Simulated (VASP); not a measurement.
```yaml
crystal:
  lattice:
    - [3.55149, 0.00000, 0.00000]
    - [0.00000, 3.51222, 0.00000]
    - [0.00000, 0.00000, 3.61517]
  atoms:
    - { symbol: Fe, position: [0.00000, 0.00000, 0.00000], spin: 3.0 }
    - { symbol: Ni, position: [0.00000, 0.50000, 0.50000], spin: 0.7 }
    - { symbol: Ni, position: [0.50000, 0.00000, 0.50000], spin: 0.7 }
    - { symbol: Ni, position: [0.51641, 0.50000, 0.00000], spin: 0.7 }
```

The base run (VASP): PBE GGA, plane waves, VASP's PBE PAW potentials (set 64). Numerical set-up: 400 eV cut-off, 8×8×8 Γ-centred mesh, first-order Methfessel-Paxton smearing of 0.10 eV, potentials Fe Ni.

One setting is varied; ΔE counts from the most expensive setting. The base run took about 70 core-seconds. The timings are rough (shared machines, no repeats); factors under 2 mean little.

The pressure holds a Pulay error that falls with the cut-off, as the column shows.

```tsv
setting	cost over the base run	electronic steps	ΔE (meV/atom)	pressure (GPa)
ENCUT = 200	within a factor of 2	20	513.3	-119.10
ENCUT = 250	within a factor of 2	20	30.2	-15.38
base run	reference	18	-1.2	-2.53
ENCUT = 450	within a factor of 2	18	-0.2	-2.16
ENCUT = 700	about 3 times	18	0.0	-2.00
ENCUT = 550	about 3 times	18	-0.3	-2.00
ENCUT = 650	about 3 times	18	0.0	-2.04
```

Left out are runs that failed, have no time on record or changed the cell.

The compound is Ni3Fe in the L1_2 structure. The cell was not relaxed at this level, it is distorted from the ideal structure.
